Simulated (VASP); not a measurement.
# La8ScGa7O24 (a cell with a defect) in VASP: single point with PBEsol

Aim: the single point of La8ScGa7O24 (a cell with a defect) with PBEsol.

Program: VASP 6.6.1. These are calculated values, not measurements. Logs are shortened: lines on timing, memory, paths and dates and some standing lists are left out, and cuts for length are marked.

### 1 The cell of the first run

The cell holds a defect, 40 atoms: a = 7.729 Å, b = 7.729 Å, c = 7.729 Å, α = 90.00°, β = 90.00°, γ = 90.00°.

### 2 Single point, PBEsol

INCAR reads:

```
PREC = Accurate
ENCUT = 520
EDIFF = 1E-6
ISMEAR = -1
SIGMA = 0.05
LREAL = Auto
LASPH = True
NELM = 200
ALGO = Normal
ISIF = 2
LWAVE = False
LCHARG = True
GGA = PS
LELF = True
LVHAR = True
NBANDS = 193
ISYM = 0
GGA_COMPAT = False
LMAXMIX = 6
```

KPOINTS reads:

```
Automatic mesh
0
Gamma
  1 1 1
  0.25 0.25 0.25
```

POSCAR reads:

```
La8ScGa7O24
1.0
    7.7293080000      0.0000000000      0.0000000000
    0.0000000000      7.7293080000      0.0000000000
    0.0000000000      0.0000000000      7.7293080000
La Sc Ga O
8 1 7 24
Direct
    0.0149360000      0.0143270000      0.0148780000
    0.9947170000      0.9990300000      0.5069540000
    0.9999630000      0.5064090000      0.9947510000
    0.9814700000      0.5041810000      0.5117380000
    0.5069880000      0.9940290000      0.9997920000
    0.5118470000      0.9810070000      0.5050660000
    0.5050130000      0.5112520000      0.9817130000
    0.2875880000      0.2868610000      0.2876570000
    0.5418800000      0.5412690000      0.5419390000
    0.2513260000      0.2550110000      0.7506450000
    0.2557330000      0.7499700000      0.2513250000
    0.2515960000      0.7492330000      0.7464570000
    0.7506350000      0.2505330000      0.2557150000
    0.7465040000      0.2509160000      0.7500420000
    0.7499880000      0.7458200000      0.2515740000
    0.7584860000      0.7577520000      0.7584840000
    0.2964550000      0.2114800000      0.9863630000
    0.1493790000      0.2634500000      0.5335190000
    0.2381800000      0.8162020000      0.9908020000
    0.3014960000      0.6624510000      0.4897730000
    0.6931570000      0.2761620000      0.9938600000
    0.7913710000      0.2245200000      0.5063000000
    0.7669820000      0.7203820000      0.0019600000
    0.7236690000      0.7559240000      0.5044430000
    0.9862860000      0.2958620000      0.2122230000
    0.9907590000      0.2378190000      0.8170380000
    0.9938170000      0.6925750000      0.2769290000
    0.0019850000      0.7659550000      0.7210220000
    0.5334750000      0.1487360000      0.2641810000
    0.4897080000      0.3006180000      0.6629630000
    0.5063060000      0.7906670000      0.2252990000
    0.5044720000      0.7231700000      0.7565720000
    0.2122190000      0.9856260000      0.2965130000
    0.2767470000      0.9931420000      0.6933420000
    0.2642270000      0.5327600000      0.1496190000
    0.2257250000      0.5055400000      0.7915910000
    0.8169880000      0.9900880000      0.2381880000
    0.7213480000      0.0012820000      0.7669850000
    0.6631020000      0.4889740000      0.3016740000
    0.7563620000      0.5037300000      0.7236080000
```

Potentials or basis: VASP PAW PBE potentials, release 64 (La, Sc_sv, Ga_d, O).

Command:

```bash
$ cat potpaw_PBE.64/La/POTCAR potpaw_PBE.64/Sc_sv/POTCAR potpaw_PBE.64/Ga_d/POTCAR potpaw_PBE.64/O/POTCAR > POTCAR
$ mpirun -np 1 vasp_std > vasp.out
```

OUTCAR:

```text
PREC = Accurate
   ENCUT = 520
   EDIFF = 1E-6
   ISMEAR = -1
   LREAL = Auto
   LASPH = True
   NELM = 200
   ISIF = 2
   GGA = PS
   ISYM = 0

 ion  position               nearest neighbor table
   1  0.015  0.014  0.015-  37 2.31  19 2.31  26 2.31  17 2.67  25 2.67  33 2.67   8 3.65
   2  0.995  0.999  0.507-  33 2.34  22 2.35  18 2.38  28 2.45  37 2.49  34 2.61  24 2.81  16 3.25
                             8 3.60
   3  1.000  0.506  0.995-  25 2.34  36 2.35  35 2.38  23 2.45  26 2.49  27 2.61  40 2.82  16 3.25
                             8 3.60
   4  0.981  0.504  0.512-  18 2.27  27 2.33  40 2.39  28 2.60  22 2.61  20 2.76  24 2.79  25 2.82
                            16 3.23  14 3.24  15 3.28   8 3.38   9 3.42
   5  0.507  0.994  1.000-  17 2.34  31 2.35  29 2.38  38 2.45  19 2.49  21 2.61  32 2.81  16 3.25
                             8 3.60
   6  0.512  0.981  0.505-  29 2.27  34 2.33  24 2.39  38 2.60  31 2.62  30 2.76  32 2.78  33 2.82
                            16 3.23  15 3.25  12 3.28   8 3.38   9 3.42
   7  0.505  0.511  0.982-  35 2.28  21 2.33  32 2.39  23 2.60  36 2.61  39 2.76  40 2.79  17 2.82
                            16 3.23  12 3.24  14 3.28   8 3.38   9 3.42
   8  0.288  0.287  0.288-  35 2.19  29 2.19  18 2.19  33 2.40  17 2.40  25 2.40   6 3.38   4 3.38
                             7 3.38   9 3.40   2 3.60   3 3.60   5 3.60   1 3.65
   9  0.542  0.541  0.542-  39 2.12  20 2.12  30 2.12  40 2.19  24 2.19  32 2.19  16 2.90   8 3.40
                             4 3.42   6 3.42   7 3.42
  10  0.251  0.255  0.751-  18 1.86  17 1.89  36 1.97  30 1.99  34 2.08  26 2.08
  11  0.256  0.750  0.251-  35 1.85  33 1.88  31 1.97  20 1.99  27 2.08  19 2.08
  12  0.252  0.749  0.746-  36 1.93  34 1.94  28 1.94  19 1.96  32 1.97  20 2.13   7 3.24   6 3.28
[... 18 lines left out ...]
  27  0.994  0.693  0.277-  15 1.94  11 2.08   4 2.33   3 2.61
  28  0.002  0.766  0.721-  16 1.91  12 1.94   2 2.45   4 2.60
  29  0.533  0.149  0.264-  13 1.85   8 2.19   6 2.27   5 2.38
  30  0.490  0.301  0.663-  10 1.99   9 2.12  14 2.13   6 2.76
  31  0.506  0.791  0.225-  15 1.93  11 1.97   5 2.35   6 2.62
  32  0.504  0.723  0.757-  12 1.97  16 1.98   9 2.19   7 2.39   6 2.78   5 2.81
  33  0.212  0.986  0.297-  11 1.88   2 2.34   8 2.40   1 2.67   6 2.82
  34  0.277  0.993  0.693-  12 1.94  10 2.08   6 2.33   2 2.61
  35  0.264  0.533  0.150-  11 1.85   8 2.19   7 2.28   3 2.38
  36  0.226  0.506  0.792-  12 1.93  10 1.97   3 2.35   7 2.61
  37  0.817  0.990  0.238-  15 1.96  13 2.08   1 2.31   2 2.49
  38  0.721  0.001  0.767-  16 1.91  14 1.94   5 2.45   6 2.60
  39  0.663  0.489  0.302-  13 2.00   9 2.12  15 2.13   7 2.76
  40  0.756  0.504  0.724-  14 1.97  16 1.98   9 2.19   4 2.39   7 2.79   3 2.82

IMPORTANT INFORMATION: All symmetrisations will be switched off!
NOSYMM: (Re-)initialisation of all symmetry stuff for point group C_1.

----------------------------------------------------------------------------------------

[... 161 lines left out ...]
   EFERMI =   0.00;   METHOD = LEGACY
   ISMEAR =    -1;   SIGMA  =   0.05  broadening in eV -4-tet -1-fermi 0-gaus
   EFERMI_NEDOS =   21; number of points for ismear=-14 and -15
   IALGO  =     38    algorithm
   IMIX   =      4    mixing-type and parameters
     AMIX     =   0.40;   BMIX     =  1.00
     AMIX_MAG =   1.60;   BMIX_MAG =  1.00
  volume/ion in A,a.u.               =      11.54        77.90
  Fermi-wavevector in a.u.,A,eV,Ry     =   1.469546  2.777038 29.382652  2.159564
  Thomas-Fermi vector in A             =   2.584910
   LORBIT       =      0    0 simple, 1 ext, 2 COOP (PROOUT), +10 PAW based schemes
   GGA     = PS    functional components
   LHFCALC =     F    Hartree Fock is set to
   AEXX    =    0.0000 exact exchange contribution
   IVDW    =     0    specifies the selected vdW correction
   LEPSILON=     F    determine dielectric tensor
   LRPA    =     F    only Hartree local field effects (RPA)
 non-spin polarized calculation
  energy-cutoff  :      520.00
  volume of cell :      461.77
 maximum number of plane-waves:     12452
 NGX is ok and might be reduce to    60
   NGX = 29   NGY = 29   NGZ = 29

 number of electron     334.0000014 magnetization

 Free energy of the ion-electron system (eV)
  ---------------------------------------------------
  ext. energy  EPLUGINS =         0.00000000
  ---------------------------------------------------
  free energy    TOTEN  =      -308.07572376 eV

  energy without entropy =     -308.07572376  energy(sigma->0) =     -308.07572376

 E-fermi :   8.2588     XC(G=0): -12.1302

 val. band max:        6.9485771753   @ k =   0.2500  -0.2500   0.2500
 cond. band min:      10.7697435012   @ k =  -0.2500   0.2500   0.2500
 fundamental gap:      3.8211663259
 Fermi energy:         8.2588354476

 k-point     1 :       0.2500    0.2500    0.2500
  band No.  band energies     occupation
      1     -40.8111      2.00000
      2     -23.0181      2.00000
      3     -22.9817      2.00000
      4     -22.9773      2.00000
      5     -22.8385      2.00000
      6     -22.6871      2.00000
[... 717 lines left out ...]
    178      11.9331      0.00000
    179      11.9664      0.00000
 [bands above 179 left out]

------------------------ aborting loop because EDIFF is reached ----------------------------------------

  FORCE on cell =-STRESS in cart. coord.  units (eV):
  Direction    XX          YY          ZZ          XY          YZ          ZX
  --------------------------------------------------------------------------------------
  -------------------------------------------------------------------------------------
  Total       28.8883359     28.8913983     28.8510571     -8.6497321     -8.6470927     -8.6460053
  in kB      100.2331240    100.2437498    100.1037789    -30.0117555    -30.0025976    -29.9988248
  external PRESSURE =     100.1935509 kB  Pullay stress =       0.0000000 kB

 VOLUME and BASIS-vectors are now :
 -----------------------------------------------------------------------------
  energy-cutoff  :      520.00
  volume of cell :      461.77
      direct lattice vectors                 reciprocal lattice vectors
     7.729308000  0.000000000  0.000000000     0.129377688  0.000000000  0.000000000
     0.000000000  7.729308000  0.000000000     0.000000000  0.129377688  0.000000000
     0.000000000  0.000000000  7.729308000     0.000000000  0.000000000  0.129377688

 POSITION                                       TOTAL-FORCE (eV/Angst)
 -----------------------------------------------------------------------------------
      0.11544      0.11074      0.11500         0.019239      0.016957      0.014672
      7.68847      7.72181      3.91840         0.000539      0.061442     -0.048595
      7.72902      3.91419      7.68874         0.063243     -0.054853     -0.002182
      7.58608      3.89697      3.95538         0.002289     -0.020832      0.022591
      3.91867      7.68316      7.72770        -0.053687      0.003755      0.061770
      3.95622      7.58251      3.90381         0.018939      0.002238     -0.019527
[... 32 lines left out ...]
      5.12532      3.77943      2.33173        -0.019692     -0.025179     -0.007938
      5.84615      3.89348      5.59299         0.014440      0.008047      0.036607
 -----------------------------------------------------------------------------------
    total drift:                                0.007202     -0.003461      0.007613

  FREE ENERGIE OF THE ION-ELECTRON SYSTEM (eV)
  ---------------------------------------------------
  free  energy   TOTEN  =      -308.0757237647 eV

  energy  without entropy=     -308.0757237647  energy(sigma->0) =     -308.07572376
```

stdout:

```text
POSCAR found type information on POSCAR LaScGaO
 POSCAR found :  4 types and      40 ions
 scaLAPACK will be used
 -----------------------------------------------------------------------------
|                                                                             |
|                                                                             |
|     You enforced a specific xc type in the INCAR file but a different       |
|     I HOPE YOU KNOW WHAT YOU ARE DOING!                                     |
|                                                                             |
 -----------------------------------------------------------------------------

 LDA part: xc-table for (Slater+PW92), standard interpolation
 POSCAR, INCAR and KPOINTS ok, starting setup
 FFT: planning ... GRIDC
 FFT: planning ... GRID_SOFT
 FFT: planning ... GRID
 WAVECAR not read
 entering main loop
```

Wall time 26 min (1 thread of AMD EPYC 7R43 (Zen 3), shared host); peak memory 0.63 GiB.

What came out:

* Free energy: -308.0757 eV
* Pressure: 10.0 GPa
* Largest force: 0.084 eV/Å
* Band gap on the k mesh: 3.82 eV

Forces on the atoms (eV/Å):
```
La   0.019  0.017  0.015
La   0.001  0.061 -0.049
La   0.063 -0.055 -0.002
La   0.002 -0.021  0.023
La  -0.054  0.004  0.062
La   0.019  0.002 -0.020
La  -0.023  0.016  0.001
La  -0.017 -0.021 -0.018
Sc  -0.040 -0.045 -0.034
Ga  -0.008 -0.009  0.006
Ga  -0.012  0.005 -0.008
Ga  -0.010 -0.002  0.008
Ga   0.004 -0.005 -0.011
Ga   0.007 -0.010 -0.008
Ga  -0.004  0.007 -0.008
Ga   0.018  0.022  0.013
O    0.004 -0.001  0.000
O    0.013  0.027 -0.033
O   -0.008  0.026 -0.027
O   -0.006 -0.021 -0.027
O   -0.003  0.008 -0.012
O    0.015  0.000  0.033
O   -0.003 -0.007 -0.003
O    0.034  0.012  0.006
O    0.003  0.006  0.004
O   -0.025 -0.007  0.027
O   -0.012 -0.003  0.005
O   -0.006  0.001 -0.007
O   -0.034  0.012  0.028
O   -0.026 -0.003 -0.022
O    0.028  0.013 -0.001
O    0.008  0.034  0.015
O    0.001  0.000  0.004
O    0.008 -0.014 -0.005
O    0.027 -0.028  0.011
O    0.000  0.028  0.012
O    0.027 -0.025 -0.009
O   -0.007 -0.007  0.001
O   -0.020 -0.025 -0.008
O    0.014  0.008  0.037
```

Levels at points of the mesh, in eV from the valence-band top:
```csv
k point,band 164,band 165,band 166,band 167,band 168,band 169,band 170,band 171
"(0.25, 0.25, 0.25)",-0.34,-0.30,-0.07,-0.03,3.86,4.22,4.30,4.65
```

Caveat: the PAW data sets were made with another functional, which shifts forces and pressure a little; spin-orbit coupling is left out, which moves the levels of the heavy elements.
